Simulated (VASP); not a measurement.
Data:

```
Co
1.0
    1.22705    -2.12531     0.00000
    1.22705     2.12531     0.00000
    0.00000     0.00000     3.95823
Co
2
Direct
  0.33333   0.66667   0.25000
  0.66667   0.33333   0.75000
```
Starting moments (μB, in the order of the record's atoms Co Co): 1.6 1.6.

The numbers are results of PBEsol GGA, VASP's PBE PAW potentials (set 64) (plane waves; VASP), not measurements. Run with 480 eV cut-off, 24×24×12 Γ-centred mesh, first-order Methfessel-Paxton smearing of 0.10 eV, potentials Co.

Each row applies one change to this cell, which was relaxed at other settings and keeps the small stress of the first row; at a fixed cut-off the stress holds a Pulay part, so it need not integrate to ΔE exactly. Stress is in GPa, positive when the cell is compressed.

```tsv
change	ΔE (meV/atom)	σxx	σyy	σzz	largest shear component, with its sign (GPa)	largest force (eV/Å)	moment (μB)
none	0.0	0.00	0.00	0.15	0.00	0.000	3.11
isotropic strain of +0.5 %	1.6	-3.37	-3.37	-3.28	0.00	0.000	3.15
isotropic strain of -0.5 %	1.7	3.67	3.67	3.95	0.00	0.000	3.08
isotropic strain of +1.0 %	6.5	-6.52	-6.52	-6.42	0.00	0.000	3.19
isotropic strain of -1.0 %	7.2	7.75	7.75	8.15	0.00	0.000	3.06
isotropic strain of +1.5 %	14.3	-9.51	-9.51	-9.36	0.00	0.000	3.21
isotropic strain of -1.5 %	16.7	12.24	12.24	12.71	0.00	0.000	3.05
isotropic strain of +2.0 %	25.2	-12.34	-12.34	-12.12	0.00	0.000	3.23
isotropic strain of -2.0 %	30.6	17.11	17.11	17.58	0.00	0.000	3.03
isotropic strain of +2.5 %	38.9	-14.97	-14.97	-14.73	0.00	0.000	3.25
isotropic strain of -2.5 %	48.9	22.33	22.33	22.74	0.00	0.000	3.01
isotropic strain of +3.0 %	55.3	-17.43	-17.43	-17.17	0.00	0.000	3.26
isotropic strain of -3.0 %	72.0	27.94	27.94	28.28	0.00	0.000	2.99
```

Failed runs are left out, and for metals the shear rows, which the mesh's noise covers.

The compound is Co in the hcp structure. The spin order is the one that the start imposed; others were not tried in this run.
